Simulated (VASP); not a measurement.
# HfTaN3 (R3c) in VASP: density of states with PBE

Aim: the density of states of HfTaN3 with PBE.

All numbers are computed with VASP 6.6.1; they aren't measurements. Logs are shortened: lines on timing, memory, paths and dates and some standing lists are left out, and cuts for length are marked.

### 1 The structure

Symmetry: R3c, No. 161, trigonal system. The conventional cell has a = 5.394 Å, b = 5.394 Å, c = 14.502 Å, α = 90.00°, β = 90.00°, γ = 120.00°. Hf (site symmetry 3) has 6 N at 2.15 to 2.27 Å as nearest neighbours. Ta (site symmetry 3) is surrounded by 6 N at 2.00 to 2.26 Å. N (site symmetry 1) is surrounded by 2 Ta at 2.00 to 2.26 Å and 2 Hf at 2.15 to 2.27 Å.

The cell was built by a generator and needn't be a form met in nature.

### 2 Density of states, PBE

Input file POSCAR:

```
HfTaN3                                  
1.0
    2.6969179539      1.5570663064      4.8341015631
   -2.6969179539      1.5570663064      4.8341015631
    0.0000000000     -3.1141326128      4.8341015631
  Hf              Ta              N             
     2     2     6
Direct
     0.7141710797694101    0.7141710797694101    0.7141710797694101
     0.2141710797694101    0.2141710797694101    0.2141710797694101
     0.4985519760402214    0.4985519760402214    0.4985519760402214
     0.9985519760402214    0.9985519760402214    0.9985519760402214
     0.7919055181167144    0.3974416629429006    0.1282390631307525
     0.1282390631307525    0.7919055181167144    0.3974416629429006
     0.3974416629429006    0.1282390631307525    0.7919055181167144
     0.8974416629429005    0.2919055181167144    0.6282390631307526
     0.6282390631307526    0.8974416629429005    0.2919055181167144
     0.2919055181167144    0.6282390631307526    0.8974416629429005
```

Input file INCAR.step1:

```
  ALGO = Normal
  EDIFF = 1E-6
  ENCUT = 520
  GGA = PE
  ISIF = 2
  ISMEAR = 0
  KPAR = 4
  LASPH = T
  LCHARG = T
  LMAXMIX = 4
  LREAL = F
  LWAVE = F
  NBANDS = 47
  NELM = 100
  PREC = Accurate
  SIGMA = 0.03
```

Input file KPOINTS.step1:

```
k-points
0
Gamma
  6 6 6
```

Input file INCAR.step2:

```
  ALGO = Normal
  EDIFF = 1E-6
  ENCUT = 520
  GGA = PE
  ICHARG = 11
  ISIF = 2
  ISMEAR = -5
  KPAR = 4
  LASPH = T
  LCHARG = F
  LMAXMIX = 4
  LORBIT = 11
  LREAL = F
  LWAVE = F
  NBANDS = 47
  NEDOS = 1001
  NELM = 100
  PREC = Accurate
  SIGMA = 0.03
```

Input file KPOINTS.step2:

```
k-points
0
Gamma
  9 9 9
```

Potentials or basis: VASP PAW PBE potentials, release 64 (Hf_pv, Ta_pv, N).

Command:

```bash
cat potpaw_PBE.64/Hf_pv/POTCAR potpaw_PBE.64/Ta_pv/POTCAR potpaw_PBE.64/N/POTCAR > POTCAR
cp INCAR.step1 INCAR
cp KPOINTS.step1 KPOINTS
mpirun -np 4 vasp_std > vasp.out
cp INCAR.step2 INCAR
cp KPOINTS.step2 KPOINTS
mpirun -np 4 vasp_std > vasp.out
```

OUTCAR:

```text
EDIFF = 1E-6
   ENCUT = 520
   GGA = PE
   ICHARG = 11
   ISIF = 2
   ISMEAR = -5
   LASPH = T
   LORBIT = 11
   LREAL = F
   NELM = 100
   PREC = Accurate

 ion  position               nearest neighbor table
   1  0.714  0.714  0.714-   6 2.15   5 2.15   7 2.15   9 2.27  10 2.27   8 2.27   3 3.13   4 3.19
                             4 3.19   4 3.19   3 3.55   3 3.55   3 3.55
   2  0.214  0.214  0.214-  10 2.15   8 2.15   9 2.15   7 2.27   6 2.27   5 2.27   4 3.13   3 3.19
                             3 3.19   3 3.19   4 3.55   4 3.55   4 3.55
   3  0.499  0.499  0.499-   7 2.00   5 2.00   6 2.00   9 2.26  10 2.26   8 2.26   1 3.13   2 3.19
                             2 3.19   2 3.19   1 3.55   1 3.55   1 3.55
   4  0.999  0.999  0.999-   9 2.00   8 2.00  10 2.00   7 2.26   6 2.26   5 2.26   2 3.13   1 3.19
                             1 3.19   1 3.19   2 3.55   2 3.55   2 3.55
   5  0.792  0.397  0.128-   3 2.00   1 2.15   4 2.26   2 2.27
   6  0.128  0.792  0.397-   3 2.00   1 2.15   4 2.26   2 2.27
   7  0.397  0.128  0.792-   3 2.00   1 2.15   4 2.26   2 2.27
   8  0.897  0.292  0.628-   4 2.00   2 2.15   3 2.26   1 2.27
   9  0.628  0.897  0.292-   4 2.00   2 2.15   3 2.26   1 2.27
  10  0.292  0.628  0.897-   4 2.00   2 2.15   3 2.26   1 2.27

  LATTYP: Found a trigonal (rhomboedric) cell.
 ALAT       =     5.7503356298
 COS(alpha) =     0.5600745603

  Lattice vectors:

 A1 = (   2.6969179539,   1.5570663064,   4.8341015631)
 A2 = (  -2.6969179539,   1.5570663064,   4.8341015631)
 A3 = (   0.0000000000,  -3.1141326128,   4.8341015631)

Analysis of symmetry for initial positions (statically):
=====================================================================
 Subroutine PRICEL returns:
 Original cell was already a primitive cell.

 Routine SETGRP: Setting up the symmetry group for a
 trigonal (rhombohedral) supercell.

 Subroutine GETGRP returns: Found  6 space group operations
 (whereof  3 operations were pure point group operations)
 out of a pool of 12 trial point group operations.

The static configuration has the point symmetry C_3 .
 The point group associated with its full space group is C_3v.

Analysis of symmetry for dynamics (positions and initial velocities):
=====================================================================
 Subroutine PRICEL returns:
 Original cell was already a primitive cell.

 Routine SETGRP: Setting up the symmetry group for a
 trigonal (rhombohedral) supercell.

 Subroutine GETGRP returns: Found  6 space group operations
 (whereof  3 operations were pure point group operations)
 out of a pool of 12 trial point group operations.

The dynamic configuration has the point symmetry C_3 .
 The point group associated with its full space group is C_3v.

 Subroutine INISYM returns: Found  6 space group operations
 (whereof  3 operations are pure point group operations),
 and found     1 'primitive' translations

----------------------------------------------------------------------------------------

                                     Primitive cell

  volume of cell :     121.7985

  direct lattice vectors                    reciprocal lattice vectors
     2.696917954  1.557066306  4.834101563     0.185396815  0.107038901  0.068954557
    -2.696917954  1.557066306  4.834101563    -0.185396815  0.107038901  0.068954557
     0.000000000 -3.114132613  4.834101563     0.000000000 -0.214077803  0.068954557

  length of vectors
     5.750335630  5.750335630  5.750335630     0.224908952  0.224908952  0.224908952

  position of ions in fractional coordinates (direct lattice)
     0.714171080  0.714171080  0.714171080
     0.214171080  0.214171080  0.214171080
     0.498551976  0.498551976  0.498551976
     0.998551976  0.998551976  0.998551976
     0.791905518  0.397441663  0.128239063
     0.128239063  0.791905518  0.397441663
     0.397441663  0.128239063  0.791905518
     0.897441663  0.291905518  0.628239063
     0.628239063  0.897441663  0.291905518
     0.291905518  0.628239063  0.897441663

  ion indices of the primitive-cell ions
   primitive index   ion index
                 1           1
                 2           2
                 3           3
                 4           4
                 5           5
                 6           6
                 7           7
                 8           8
                 9           9
                10          10

----------------------------------------------------------------------------------------

 KPOINTS: k-points

Automatic generation of k-mesh.
 Grid dimensions read from file:
 generate k-points for:    9    9    9

 Generating k-lattice:

  Cartesian coordinates                     Fractional coordinates (reciprocal lattice)
     0.020599646  0.011893211  0.007661617     0.111111111  0.000000000 -0.000000000
    -0.020599646  0.011893211  0.007661617     0.000000000  0.111111111 -0.000000000
     0.000000000 -0.023786423  0.007661617    -0.000000000 -0.000000000  0.111111111

  Length of vectors
     0.024989884  0.024989884  0.024989884

  Shift w.r.t. Gamma in fractional coordinates (k-lattice)
     0.000000000  0.000000000  0.000000000

 TETIRR: Found    369 inequivalent tetrahedra from     4374

 Subroutine IBZKPT returns following result:
 ===========================================

 Found     85 irreducible k-points:

 Following reciprocal coordinates:
            Coordinates               Weight
  0.000000  0.000000  0.000000      1.000000
  0.111111  0.000000  0.000000      6.000000
  0.222222  0.000000  0.000000      6.000000
  0.333333  0.000000  0.000000      6.000000
  0.444444  0.000000  0.000000      6.000000
  0.111111  0.111111  0.000000      6.000000
[... 16 lines left out ...]
 -0.333333  0.333333  0.000000      6.000000
  0.444444  0.444444  0.000000      6.000000
 [... further k-points ...]
   k-points           NKPTS =     85   k-points in BZ     NKDIM =     85   number of bands    NBANDS=     47
   number of dos      NEDOS =   1001   number of ions     NIONS =     10
   total plane-waves  NPLWV = 110592
   dimension x,y,z NGX =    48 NGY =   48 NGZ =   48
   dimension x,y,z NGXF=    96 NGYF=   96 NGZF=   96
   ions per type =               2   2   6
   NGX,Y,Z   is equivalent  to a cutoff of  13.88, 13.88, 13.88 a.u.
   NGXF,Y,Z  is equivalent  to a cutoff of  27.75, 27.75, 27.75 a.u.
 SYSTEM =  unknown system
   PREC   = accura    normal or accurate (medium, high low for compatibility)
   ISTART =      0    job   : 0-new  1-cont  2-samecut
   ICHARG =     11    charge: 1-file 2-atom 10-const
   ISPIN  =      1    spin polarized calculation?
   LNONCOLLINEAR =      F non collinear calculations
   LSORBIT =      F    spin-orbit coupling
   LASPH  =      T    aspherical Exc in radial PAW
   ENCUT  =  520.0 eV  38.22 Ry    6.18 a.u.  10.69 10.69 10.69*2*pi/ulx,y,z
   NELM   =    100;   NELMIN=  2; NELMDL=  0     # of ELM steps
   EDIFF  = 0.1E-05   stopping-criterion for ELM
   LREAL  =      F    real-space projection
   EDIFFG = 0.1E-04   stopping-criterion for IOM
   NSW    =      0    number of steps for IOM
   IBRION =     -1    ionic relax: 0-MD 1-quasi-New 2-CG
   NFREE  =      0    steps in history (QN), initial steepest desc. (CG)
   ISIF   =      2    stress and relaxation
   ISYM   =      2    0-nonsym 1-usesym 2-fastsym
   POTIM  = 0.5000    time-step for ionic-motion
   TEBEG  =    0.0;   TEEND  =   0.0 temperature during run
   PSTRESS=    0.0 pullay stress
   NELECT =      72.0000    total number of electrons
   NUPDOWN=      -1.0000    fix difference up-down
   EMIN   =  10.00;   EMAX   =-10.00  energy-range for DOS
   EFERMI =   0.00;   METHOD = LEGACY
   ISMEAR =    -5;   SIGMA  =   0.03  broadening in eV -4-tet -1-fermi 0-gaus
   EFERMI_NEDOS =   21; number of points for ismear=-14 and -15
   IALGO  =     38    algorithm
   IMIX   =      4    mixing-type and parameters
     AMIX     =   0.40;   BMIX     =  1.00
     AMIX_MAG =   1.60;   BMIX_MAG =  1.00
  volume/ion in A,a.u.               =      12.18        82.19
  Fermi-wavevector in a.u.,A,eV,Ry     =   1.373952  2.596394 25.684335  1.887745
  Thomas-Fermi vector in A             =   2.499423
   LORBIT       =     11    0 simple, 1 ext, 2 COOP (PROOUT), +10 PAW based schemes
   GGA     = PE    functional components
   LHFCALC =     F    Hartree Fock is set to
   AEXX    =    0.0000 exact exchange contribution
   IVDW    =     0    specifies the selected vdW correction
   LEPSILON=     F    determine dielectric tensor
   LRPA    =     F    only Hartree local field effects (RPA)
 non-spin polarized calculation
 Fermi weights with tetrahedron method with Bloechl corrections
  energy-cutoff  :      520.00
  volume of cell :      121.80
 maximum number of plane-waves:      3299
 NGX is ok and might be reduce to    48

 number of electron      71.9999999 magnetization

 Free energy of the ion-electron system (eV)
  ---------------------------------------------------
  ext. energy  EPLUGINS =         0.00000000
  ---------------------------------------------------
  free energy    TOTEN  =      -106.46364042 eV

  energy without entropy =     -106.46364042  energy(sigma->0) =     -106.46364042

 E-fermi :   4.3615     XC(G=0): -11.7984

 val. band max:        4.3395622691   @ k =  -0.3333   0.3333   0.0000
 cond. band min:       6.1079481063   @ k =  -0.3333   0.2222   0.0000
 fundamental gap:      1.7683858372
 Fermi energy:         4.3615299562

 k-point     1 :       0.0000    0.0000    0.0000
  band No.  band energies     occupation
      1     -29.8288      2.00000
      2     -29.8288      2.00000
      3     -29.8177      2.00000
      4     -29.7866      2.00000
      5     -29.7866      2.00000
      6     -29.7632      2.00000
[... 39 lines left out ...]
     46       9.9867      0.00000
     47      10.0991      0.00000

 k-point     2 :       0.1111    0.0000    0.0000
  band No.  band energies     occupation
      1     -29.8284      2.00000
      2     -29.8277      2.00000
      3     -29.8156      2.00000
      4     -29.7881      2.00000
      5     -29.7875      2.00000
      6     -29.7648      2.00000
[... 39 lines left out ...]
     46       9.9339      0.00000
     47      10.0152      0.00000

 k-point     3 :       0.2222    0.0000    0.0000
  band No.  band energies     occupation
      1     -29.8261      2.00000
      2     -29.8243      2.00000
      3     -29.8103      2.00000
      4     -29.7921      2.00000
      5     -29.7904      2.00000
      6     -29.7692      2.00000
[... 1039 lines left out ...]
     46       9.8666      0.00000
     47      10.0720      0.00000

 k-point    24 :       0.4444    0.4444    0.0000
  band No.  band energies     occupation
      1     -29.8371      2.00000
      2     -29.8301      2.00000
      3     -29.8280      2.00000
      4     -29.7818      2.00000
      5     -29.7702      2.00000
      6     -29.7656      2.00000
[... 39 lines left out ...]
     46       9.8305      0.00000
     47      10.1562      0.00000

 [... further k-points ...]

------------------------ aborting loop because EDIFF is reached ----------------------------------------

  FORCE on cell =-STRESS in cart. coord.  units (eV):
  Direction    XX          YY          ZZ          XY          YZ          ZX
  --------------------------------------------------------------------------------------
  -------------------------------------------------------------------------------------
  Total       -0.0244542     -0.0244542     -0.0211654     -0.0000000      0.0000000      0.0000000
  in kB       -0.3216781     -0.3216781     -0.2784171     -0.0000000      0.0000000      0.0000000
  external PRESSURE =      -0.3072578 kB  Pullay stress =       0.0000000 kB

 VOLUME and BASIS-vectors are now :
 -----------------------------------------------------------------------------
  energy-cutoff  :      520.00
  volume of cell :      121.80
      direct lattice vectors                 reciprocal lattice vectors
     2.696917954  1.557066306  4.834101563     0.185396815  0.107038901  0.068954557
    -2.696917954  1.557066306  4.834101563    -0.185396815  0.107038901  0.068954557
     0.000000000 -3.114132613  4.834101563     0.000000000 -0.214077803  0.068954557

 POSITION                                       TOTAL-FORCE (eV/Angst)
 -----------------------------------------------------------------------------------
      0.00000      0.00000     10.35713         0.000000      0.000000     -0.004610
      0.00000      0.00000      3.10597         0.000000     -0.000000     -0.004610
      0.00000      0.00000      7.23015         0.000000     -0.000000      0.001469
      0.00000      0.00000     14.48131         0.000000     -0.000000      0.001469
      1.06384      1.45254      6.36935         0.000286      0.003158      0.001047
     -1.78985      0.19504      6.36935        -0.002878     -0.001331      0.001047
      0.72602     -1.64758      6.36935         0.002592     -0.001827      0.001047
      1.63308     -0.10453      8.78640        -0.000286      0.003158      0.001047
     -0.72602      1.46655      8.78640        -0.002592     -0.001827      0.001047
     -0.90706     -1.36203      8.78640         0.002878     -0.001331      0.001047
 -----------------------------------------------------------------------------------
    total drift:                               -0.000000      0.000000      0.000399

  FREE ENERGIE OF THE ION-ELECTRON SYSTEM (eV)
  ---------------------------------------------------
  free  energy   TOTEN  =      -106.4636404217 eV

  energy  without entropy=     -106.4636404217  energy(sigma->0) =     -106.46364042

 total charge

# of ion       s       p       d       tot
------------------------------------------
    1        0.327   6.614   1.502   8.444
    2        0.327   6.614   1.502   8.444
    3        0.356   6.304   2.182   8.842
    4        0.356   6.304   2.182   8.842
    5        1.253   2.524   0.000   3.777
    6        1.253   2.524   0.000   3.777
    7        1.253   2.524   0.000   3.777
    8        1.253   2.524   0.000   3.777
    9        1.253   2.524   0.000   3.777
   10        1.253   2.524   0.000   3.777
--------------------------------------------------
tot          8.884  40.981   7.369  57.234
```

It took 1.7 min on 4 MPI ranks of Intel Xeon 6975P-C (Granite Rapids), shared host; peak memory 0.57 GiB.

What came out:

```yaml
Valence_electrons_inside_the_program's_atomic_spheres: Hf 8.44; Ta 8.84; N 3.78
```

Levels at points of the mesh, in eV from the valence-band top:
```tsv
k point	band 33	band 34	band 35	band 36	band 37	band 38	band 39	band 40
(0.00, 0.00, 0.00)	-0.84	-0.37	-0.18	-0.18	2.47	2.89	2.89	3.81
```

States per cell in windows of 1 eV (zero at the valence-band top; states under -8 eV left out):
```csv
from (eV),total,Ta3_d,Ta4_d,Hf1_d,Hf2_d,N7_p,N9_p
-8.0,0.00,0.00,0.00,0.00,0.00,0.00,0.00
-7.0,0.00,0.00,0.00,0.00,0.00,0.00,0.00
-6.0,1.04,0.05,0.05,0.03,0.03,0.05,0.05
-5.0,6.69,0.49,0.49,0.21,0.21,0.37,0.37
-4.0,8.09,0.62,0.62,0.36,0.36,0.49,0.49
-3.0,6.57,0.39,0.39,0.41,0.41,0.45,0.45
-2.0,5.40,0.20,0.20,0.20,0.20,0.41,0.41
-1.0,8.57,0.24,0.24,0.16,0.16,0.75,0.75
0.0,0.00,0.00,0.00,0.00,0.00,0.00,0.00
1.0,0.43,0.08,0.08,0.05,0.05,0.01,0.01
2.0,3.34,0.67,0.67,0.36,0.36,0.06,0.06
3.0,5.29,1.16,1.16,0.51,0.51,0.10,0.10
4.0,6.58,1.10,1.10,1.08,1.08,0.11,0.11
5.0,6.50,0.64,0.64,1.52,1.52,0.12,0.12
6.0,0.00,0.00,0.00,0.00,0.00,0.00,0.00
```
